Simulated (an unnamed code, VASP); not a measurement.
## Al3P3H2 (AlP(100) slab, H on both faces) in two plane-wave programs

Wanted: the spread between two codes on one cell, functional and k mesh. The cell is taken from a series of runs on this material, whose earlier steps may have relaxed, scaled, displaced or heated it; both programs get it as it stands.

Method: plane waves, with VASP 6.6.1 beside it; PBE, in the unnamed code.

## 1. The structure

The cell holds 144 atoms: 54 Al, 54 P and 36 H. Cell: a = 11.589 Å, b = 11.589 Å, c = 26.755 Å, α = 90.0°, β = 90.0°, γ = 90.0°. It derives from AlP (zinc-blende). As first built, before any earlier steps moved the atoms or strained the cell (in the runner's words): zinc-blende AlP (a = 5.463 A), (100) slab of 12 atomic planes, 3 x 3 surface cells, H on the broken bonds of both faces; displaced by a Gaussian of 0.02 A. Vacuum lies along c.

## 2. VASP: single point, PBE

With cell and atoms fixed, the geometry can't cause a difference; cores, projectors, grids and the points listed under the comparison can.

Lines of VASP's logs that name or quote its potential files are left out.

Input file INCAR:

```
SYSTEM = Al3P3H2
PREC = Accurate
ENCUT = 400
EDIFF = 1E-06
NELM = 120
ISMEAR = -1
SIGMA = 0.025
LREAL = Auto
ALGO = Normal
GGA = PE
NBANDS = 334
LORBIT = 11
LWAVE = .FALSE.
LCHARG = .FALSE.
ISIF = 2
LASPH = .TRUE.
GGA_COMPAT = .FALSE.
```

Input file POSCAR:

```
Al3P3H2
1.0
   11.5887700000      0.0000000000      0.0000000000
    0.0000000000     11.5887700000      0.0000000000
    0.0000000000      0.0000000000     26.7553000000
Al P H
54 54 36
Direct
    0.2654200000      0.1678100000      0.2676800000
    0.1008300000      0.3366900000      0.3707300000
    0.2667500000      0.1684600000      0.4717400000
    0.1000800000      0.3333800000      0.5753900000
    0.2659200000      0.1666100000      0.6759800000
    0.1017500000      0.0006300000      0.7804200000
    0.2670100000      0.5019000000      0.2683900000
    0.1015500000      0.6668100000      0.3693100000
    0.2674700000      0.4989200000      0.4725600000
    0.1017200000      0.6655400000      0.5754900000
    0.2667900000      0.5003600000      0.6769900000
    0.1010400000      0.3335500000      0.7802700000
    0.2673600000      0.8350900000      0.2678100000
    0.1003100000      0.0020300000      0.3703600000
    0.2650900000      0.8333900000      0.4723600000
    0.0999800000      0.9973900000      0.5745500000
    0.2650500000      0.8358500000      0.6766400000
    0.1007700000      0.6688100000      0.7790400000
    0.5997700000      0.1657700000      0.2696600000
    0.4337200000      0.3324100000      0.3717500000
    0.6010600000      0.1681000000      0.4724800000
    0.4339800000      0.3334800000      0.5745200000
    0.5993400000      0.1650900000      0.6775100000
    0.4369100000      0.9982100000      0.7794100000
    0.6021600000      0.5003300000      0.2693500000
    0.4324700000      0.6637600000      0.3705500000
    0.5981900000      0.5009600000      0.4733800000
    0.4323300000      0.6660400000      0.5737300000
    0.6014700000      0.5024700000      0.6764300000
    0.4336800000      0.3328000000      0.7787300000
[... 108 atom lines left out ...]
    0.6558000000      0.3336500000      0.8118200000
    0.8813500000      0.3366600000      0.8145700000
    0.8338900000      0.0000200000      0.1866800000
    0.0326900000      0.0005500000      0.1868600000
    0.8788700000      0.6682300000      0.8140100000
    0.6574000000      0.6661600000      0.8134100000
```

Input file KPOINTS:

```
Automatic mesh
0
Gamma
1 1 1
0 0 0
```

The projector-augmented-wave data sets are Al, P and H (PBE family, release 64).

Launch:

```bash
$ export OMP_NUM_THREADS=3
$ mpirun -np 1 vasp_gam
```

Numbers of over 12 decimals in the logs are rounded to 6 here.

Output:

```text
[banner, memory and clock lines left out]
running    1 mpi-ranks, on    1 nodes
[...]
Offloading initialized ...    1 GPUs detected
[...]
LDA part: xc-table for (Slater+PW92), standard interpolation
 POSCAR, INCAR and KPOINTS ok, starting setup
[...]
entering main loop
       N       E                     dE             d eps       ncg     rms          rms(c)
DAV:   1     0.265576444325E+04    0.26558E+04   -0.16281E+05   676   0.955E+02
DAV:   2    -0.302676554388E+03   -0.29584E+04   -0.27799E+04   984   0.197E+02
DAV:   3    -0.665701925719E+03   -0.36303E+03   -0.35776E+03   808   0.710E+01
DAV:   4    -0.684011510333E+03   -0.18310E+02   -0.18234E+02   856   0.176E+01
[...]
DAV:  40    -0.647654072350E+03   -0.10658E-05   -0.98480E-08   544   0.340E-04    0.193E-03
DAV:  41    -0.647654073519E+03   -0.11690E-05   -0.15453E-07   544   0.277E-04    0.146E-03
DAV:  42    -0.647654074033E+03   -0.51480E-06   -0.88559E-08   528   0.191E-04
   1 F= -.64765407E+03 E0= -.64755987E+03  d E =-.188400E+00
```

OUTCAR, selected parts (step 2):

```text
  FREE ENERGIE OF THE ION-ELECTRON SYSTEM (eV)
  ---------------------------------------------------
  free  energy   TOTEN  =      -647.6540740335 eV

  energy  without entropy=     -647.4656743968  energy(sigma->0) =     -647.55987422
```

## 3. The unnamed code: single point, PBE

The unnamed code runs on its default PAW (the set named soft_2) files.

The same cell, functional, mesh and smearing now go to the unnamed code, which takes its cutoff from its data sets.

Input file input.yaml:

```yaml
crystal:
  lattice:
    - [11.58877, 0.0, 0.0]
    - [0.0, 11.58877, 0.0]
    - [0.0, 0.0, 26.7553]
  atoms:
    - { symbol: Al, position: [0.26542, 0.16781, 0.26768] }
    - { symbol: P, position: [0.26796, 0.33433, 0.21926] }
    - { symbol: Al, position: [0.10083, 0.33669, 0.37073] }
    - { symbol: P, position: [0.10318, 0.16805, 0.31969] }
    - { symbol: Al, position: [0.26675, 0.16846, 0.47174] }
    - { symbol: P, position: [0.26358, 0.33514, 0.42189] }
    - { symbol: Al, position: [0.10008, 0.33338, 0.57539] }
    - { symbol: P, position: [0.09837, 0.16726, 0.52342] }
    - { symbol: Al, position: [0.26592, 0.16661, 0.67598] }
    - { symbol: P, position: [0.26851, 0.33673, 0.62595] }
    - { symbol: Al, position: [0.10175, 0.00063, 0.78042] }
    - { symbol: P, position: [0.10453, 0.17098, 0.72821] }
    - { symbol: Al, position: [0.26701, 0.5019, 0.26839] }
    - { symbol: P, position: [0.26378, 0.66698, 0.21675] }
    - { symbol: Al, position: [0.10155, 0.66681, 0.36931] }
    - { symbol: P, position: [0.10161, 0.50262, 0.32034] }
    - { symbol: Al, position: [0.26747, 0.49892, 0.47256] }
    - { symbol: P, position: [0.26664, 0.66512, 0.42037] }
    - { symbol: Al, position: [0.10172, 0.66554, 0.57549] }
    - { symbol: P, position: [0.10191, 0.50246, 0.52369] }
    - { symbol: Al, position: [0.26679, 0.50036, 0.67699] }
    - { symbol: P, position: [0.26701, 0.66792, 0.62682] }
    - { symbol: Al, position: [0.10104, 0.33355, 0.78027] }
    - { symbol: P, position: [0.09711, 0.50277, 0.72702] }
    - { symbol: Al, position: [0.26736, 0.83509, 0.26781] }
    - { symbol: P, position: [0.26953, 0.99923, 0.21774] }
    - { symbol: Al, position: [0.10031, 0.00203, 0.37036] }
    - { symbol: P, position: [0.10022, 0.83024, 0.32017] }
    - { symbol: Al, position: [0.26509, 0.83339, 0.47236] }
    - { symbol: P, position: [0.26338, 0.00248, 0.42162] }
[... 108 atom lines left out ...]
    - { symbol: H, position: [0.6558, 0.33365, 0.81182] }
    - { symbol: H, position: [0.88135, 0.33666, 0.81457] }
    - { symbol: H, position: [0.83389, 2.0e-05, 0.18668] }
    - { symbol: H, position: [0.03269, 0.00055, 0.18686] }
    - { symbol: H, position: [0.87887, 0.66823, 0.81401] }
    - { symbol: H, position: [0.6574, 0.66616, 0.81341] }
kpoints:
  mp_grid: { grid: [1, 1, 1] }
hamiltonian:
  xc: pbe
scf:
  occupations: { method: fermi_dirac, width: 0.025 }
output:
  forces: true
  populations: true
  dos:
    method: { smearing: { sigma: 0.15 } }
    de: 0.1
    projected:
      site_lists:
        Al: [Al]
        H: [H]
        P: [P]
        hydrogen: [108, 109, 110, 111, 112, 113, 114, 115, 116, 117, 118, 119, 120, 121, 122, 123, 124, 125, 126, 127, 128, 129, 130, 131, 132, 133, 134, 135, 136, 137, 138, 139, 140, 141, 142, 143]
  eigenvalues: true
  write_density: true
  write_potential: true
  volumetric_format: npy
  elf: true
```

Launch:

```bash
$ dft run input.yaml --threads 4 --pin off --max-ram 8192MiB --backend cpu --events-out ev --progress --plain --runs-dir out
```

Output:

```text
Engine: dft, aarch64-unknown-linux-gnu
Pseudopotentials: kind: paw
Pseudopotential: Al, paw, valence charge 3, recommended cutoff 420 eV (normal), Al.paw
Pseudopotential: P, paw, valence charge 5, recommended cutoff 420 eV (normal), P.paw
Pseudopotential: H, paw, valence charge 1, recommended cutoff 420 eV (normal), H.paw
Functional definition: PBE
  parameter kappa = 0.804
  parameter beta = 0.066725
  exchange = pbe_x(kappa = kappa, mu = beta*pi^2/3)
  correlation = pbe_c(beta = beta)
Crystal: 144 atoms, lattice volume = 3593.226 Å³
Basis set: ecut = 420 eV, 70409 PW (Γ), exchange–correlation on 160×160×360 points (8 copies of the dense FFT grid, shifted against one another)
Bands: 378, of which v1, the nominal top of the filled ones, is band 234 counted from 1 (233 counted from 0)
Symmetry: 1 space group operations
Space group: P1 (ITA 1), of the structure as read, at distance tolerance 1.5e-4 Å
k-points: 1
Non-local potential: Al, projectors of the file, l = 0: 2, l = 1: 2, l = 2: 1
Non-local potential: P, projectors of the file, l = 0: 2, l = 1: 2, l = 2: 2
Non-local potential: H, projectors of the file, l = 0: 2, l = 1: 1
PAW form: soft (Blöchl's): semilocal exchange-correlation on the pseudo side does not see the compensation charge
PAW one-centre angular grid: Al, 110 points (default); XC on 64 Gauss nodes
PAW one-centre angular grid: P, 110 points (default); XC on 64 Gauss nodes
PAW one-centre angular grid: H, 110 points (default); XC on 64 Gauss nodes
Initial density: superposition of atomic densities (neutral atoms: chi_scale 0, normalization atom), corrected by the library's trained network
Initial wavefunctions: pseudopotential atomic-orbital guess
Functional: x = pbe(κ = 0.804, μ = 0.219515), c = pbe(β = 0.066725)
SCF iter   1: F=—  HF=-70440.231132 eV  |F-HF|=—  |Δ(HF+E_count)|=         —  Δρ=7.79e-3  dr2=7.08e1  ethr=1.77e-3  ⟨swp⟩=8.0  Hψ=2084  notcnv=0  defer=105
preconditioner: auto → Resta (q_TF=auto, 1.942 Å⁻¹)  ε∞=3.4  [insulator: Δε(μ)=0.488 eV  Ē_g=8.718 eV  σ=0.025 eV  W_gap=1.00  n_scr=428 (ndim 8)  ℏωp=13.4 eV  f_vac=0.292  D(μ)=0.01/eV (n_scr^D=0)  ε∞_Penn≈3.4  vacuum switching on, ρ_ref=5.5e-3 e/Å³]
SCF iter   2: F=—  HF=-70473.742964 eV  |F-HF|=—  |Δ(HF+E_count)|=    3.35e1  Δρ=3.59e-2  dr2=2.61e3  ethr=1.77e-3  ⟨swp⟩=3.0  Hψ=522  notcnv=0  defer=134  recentre
preconditioner: auto → LDOS  [metal: Δε(μ)=0.024 eV  Ē_g=8.572 eV  σ=0.025 eV  W_gap=0.23  n_scr=428 (ndim 8)  ℏωp=13.4 eV  f_vac=0.293  D(μ)=67.05/eV (n_scr^D=378)  β→1.0]
SCF iter   3: F=—  HF=-70438.540813 eV  |F-HF|=—  |Δ(HF+E_count)|=    3.52e1  Δρ=6.04e-3  dr2=5.23e1  ethr=1.77e-3  ⟨swp⟩=3.0  Hψ=554  notcnv=0  defer=101
SCF iter   4: F=—  HF=-70437.165820 eV  |F-HF|=—  |Δ(HF+E_count)|=    1.37e0  Δρ=7.17e-3  dr2=1.64e1  ethr=1.77e-3  ⟨swp⟩=1.0  Hψ=435  notcnv=0  defer=113
SCF iter   5: F=—  HF=-70437.309549 eV  |F-HF|=—  |Δ(HF+E_count)|=   1.44e-1  Δρ=3.10e-3  dr2=1.30e1  ethr=1.77e-3  ⟨swp⟩=2.0  Hψ=443  notcnv=0  defer=105
SCF iter   6: F=—  HF=-70437.234509 eV  |F-HF|=—  |Δ(HF+E_count)|=   7.50e-2  Δρ=3.26e-3  dr2=1.26e1  ethr=1.77e-3  ⟨swp⟩=1.0  Hψ=268  notcnv=0  defer=105
SCF iter   7: F=—  HF=-70437.058183 eV  |F-HF|=—  |Δ(HF+E_count)|=   1.76e-1  Δρ=3.52e-3  dr2=1.16e1  ethr=1.77e-3  ⟨swp⟩=1.0  Hψ=268  notcnv=0  defer=105
SCF iter   8: F=—  HF=-70436.726778 eV  |F-HF|=—  |Δ(HF+E_count)|=   3.31e-1  Δρ=1.34e-3  dr2=3.01e-1  ethr=1.77e-3  ⟨swp⟩=1.0  Hψ=435  notcnv=0  defer=110
SCF iter   9: F=—  HF=-70436.731998 eV  |F-HF|=—  |Δ(HF+E_count)|=   5.22e-3  Δρ=1.44e-3  dr2=2.52e0  ethr=6.43e-5  ⟨swp⟩=1.0  Hψ=255  notcnv=0  defer=123
SCF iter  10: F=—  HF=-70436.715241 eV  |F-HF|=—  |Δ(HF+E_count)|=   1.68e-2  Δρ=1.08e-3  dr2=1.25e0  ethr=6.43e-5  ⟨swp⟩=1.0  Hψ=255  notcnv=0  defer=123
SCF iter  11: F=—  HF=-70436.741291 eV  |F-HF|=—  |Δ(HF+E_count)|=   2.61e-2  Δρ=2.90e-3  dr2=5.88e0  ethr=6.43e-5  ⟨swp⟩=2.0  Hψ=278  notcnv=0  defer=123  recentre
SCF iter  12: F=—  HF=-70436.706703 eV  |F-HF|=—  |Δ(HF+E_count)|=   3.46e-2  Δρ=2.52e-4  dr2=2.15e-2  ethr=6.43e-5  ⟨swp⟩=1.0  Hψ=255  notcnv=0  defer=123
SCF iter  13: F=—  HF=-70436.708342 eV  |F-HF|=—  |Δ(HF+E_count)|=   1.64e-3  Δρ=5.99e-4  dr2=2.73e-1  ethr=4.60e-6  ⟨swp⟩=1.0  Hψ=255  notcnv=0  defer=123
SCF iter  14: F=—  HF=-70436.706601 eV  |F-HF|=—  |Δ(HF+E_count)|=   1.74e-3  Δρ=2.53e-4  dr2=3.58e-2  ethr=4.60e-6  ⟨swp⟩=1.0  Hψ=255  notcnv=0  defer=123
SCF iter  15: F=—  HF=-70436.707874 eV  |F-HF|=—  |Δ(HF+E_count)|=   1.27e-3  Δρ=5.80e-4  dr2=2.49e-1  ethr=4.60e-6  ⟨swp⟩=3.0  Hψ=453  notcnv=0  defer=114  recentre
SCF iter  16: F=—  HF=-70436.706436 eV  |F-HF|=—  |Δ(HF+E_count)|=   1.44e-3  Δρ=6.25e-5  dr2=1.01e-3  ethr=4.60e-6  ⟨swp⟩=1.0  Hψ=264  notcnv=0  defer=114
SCF iter  17: F=—  HF=-70436.706435 eV  |F-HF|=—  |Δ(HF+E_count)|=   5.52e-7  Δρ=4.00e-5  dr2=3.27e-4  ethr=2.16e-7  ⟨swp⟩=2.0  Hψ=268  notcnv=0  defer=114
[...]
atom 111  H     -0.12290339     0.01418279     0.40066360
  atom 112  H      0.70512117    -0.04836660     0.80381210
  atom 113  H     -0.34511691     0.01912948    -0.32875597
  atom 114  H     -0.74583544    -0.01739144    -1.22939126
  atom 115  H      0.35127174     0.04329864     0.58098707
  atom 116  H     -0.68525032    -0.00341567     0.79692392
  atom 117  H     -0.01283764     0.01124833    -0.64549974
  atom 118  H      0.51347957     0.00209939    -0.27411080
  atom 119  H      0.72074599     0.01595497     0.85196590
  atom 120  H     -0.48345942     0.01010965     0.65433343
  atom 121  H      0.26963013    -0.02622625    -0.37730327
  atom 122  H     -0.25873888     0.00750715    -0.42071920
  atom 123  H      0.35985675     0.00910922     0.59833895
  atom 124  H      0.12232516    -0.02823332     0.26178047
  atom 125  H     -0.22250744     0.00473790    -0.36790630
  atom 126  H      0.07073864    -0.01781824    -0.36588850
  atom 127  H     -0.05648450    -0.01020972     0.33301712
  atom 128  H      0.32848866    -0.01149839     0.58572950
  atom 129  H     -0.17387079     0.03774485    -0.43339291
  atom 130  H      0.47252630    -0.01335805    -0.31835524
  atom 131  H      0.25165666     0.00842270     0.11995445
  atom 132  H      0.56184139     0.00894577     0.83270211
  atom 133  H     -0.35607689    -0.04155087    -0.32732997
  atom 134  H      0.24397984    -0.01171094    -0.45202054
  atom 135  H      0.26268970    -0.01760380     0.49251960
  atom 136  H      0.06167774    -0.00198596     0.24955961
  atom 137  H     -0.09172820     0.03073969    -0.54696570
  atom 138  H     -0.38875501    -0.02177988    -0.82452110
  atom 139  H     -0.55822281    -0.01904996     0.76215643
  atom 140  H     -0.27286859    -0.03429091     0.08583457
  atom 141  H      0.29361919    -0.01531464    -0.28397529
  atom 142  H     -0.11324099     0.01236236    -0.39780743
  atom 143  H     -0.03036613     0.02370276     0.16751235
  atom 144  H     -0.36280965     0.00894092     0.62892336
  max |Σ_I F_I| component: 1.96e-4 eV/Å
--- Band table (eV) ---
  k-point 0: bands = [... 230 lower, 1.8005, 2.6411, 3.2267, 3.2309, 3.2486, 3.2607, 3.2664, 3.2838, ... 140 higher]
--- Löwdin populations: 144 sites ---
  site symbol       q [e]
     0     Al      2.6593
     1      P      4.9282
     2     Al      2.6054
     3      P      5.3487
     4     Al      2.5920
     5      P      5.3479
     6     Al      2.5876
     7      P      5.3500
     8     Al      2.5839
     9      P      5.3555
    10     Al      2.5232
    11      P      5.3730
    12     Al      2.6710
    13      P      4.9196
    14     Al      2.6150
    15      P      5.3477
    16     Al      2.5897
    17      P      5.3441
    18     Al      2.5887
    19      P      5.3508
    20     Al      2.5844
    21      P      5.3546
    22     Al      2.5221
    23      P      5.3739
[...]
136      H      0.9774
   137      H      0.9847
   138      H      1.1245
   139      H      1.0946
   140      H      0.9932
   141      H      0.9913
   142      H      1.1024
   143      H      1.1248
  spilling = 0.010031 (of n_electrons = 468.000000)
```

The job ended after 77 s (4 threads of Arm Neoverse V2, shared host; peak memory 3.9 GiB).

## 4. Side by side

Known differences besides the potentials themselves: the cutoff is 420 eV in the unnamed code and 400 eV in VASP (PREC = Accurate, projectors in real space). Total energies have different zeros and are not compared.

Forces on 10 of the 144 atoms, those with the largest forces and the largest differences (eV/Å; atoms numbered as in POSCAR):

```tsv
atom	unnamed code x, y, z	VASP x, y, z
Al6	-0.571, 0.173, -1.299	-0.570, 0.173, -1.306
Al12	0.309, 0.391, -1.295	0.308, 0.388, -1.302
Al18	-0.426, -0.157, -1.276	-0.425, -0.156, -1.283
P61	1.252, 0.096, 1.610	1.258, 0.095, 1.597
P71	0.882, 0.812, -0.596	0.881, 0.810, -0.595
P97	0.615, -0.323, 1.684	0.611, -0.322, 1.667
H113	-0.345, 0.019, -0.329	-0.376, 0.020, -0.318
H114	-0.746, -0.017, -1.229	-0.725, -0.017, -1.220
H118	0.513, 0.002, -0.274	0.542, 0.003, -0.265
H126	0.071, -0.018, -0.366	0.099, -0.017, -0.354
```

The forces differ by 6.3 meV/Å r.m.s., which is 1.6 % of the r.m.s. force of 0.399 eV/Å (both taken over all components). Where the cell holds vacuum, a pressure given here is an average over it and none of the material.

## 5. Outcome

| Item | Value |
| --- | --- |
| r.m.s. force difference (single point, PBE) | 1.6 % of the r.m.s. force |

In words: The r.m.s. force difference is 1.6 % of the r.m.s. force (single point, PBE), within the 3 % picked in this series as the mark of a large difference. Such differences can come from data sets, numerical settings and the points named under the comparisons, not from the functional's error against experiment.

[Lines on the potential files, build, host, timing and source positions are cut from VASP's logs without a mark.]

[Logs are printed without paths, hosts, clocks, repeated set-up lines and the standing remarks that a program may print on its own settings, such as how far it seeks lower states.]

[Hosts, paths, dates, database ids (printed as entryN), source tags and the programs' standing remarks are cut or masked in the printed files.]

[VASP runs that did not converge can be left out without a line of their own.]
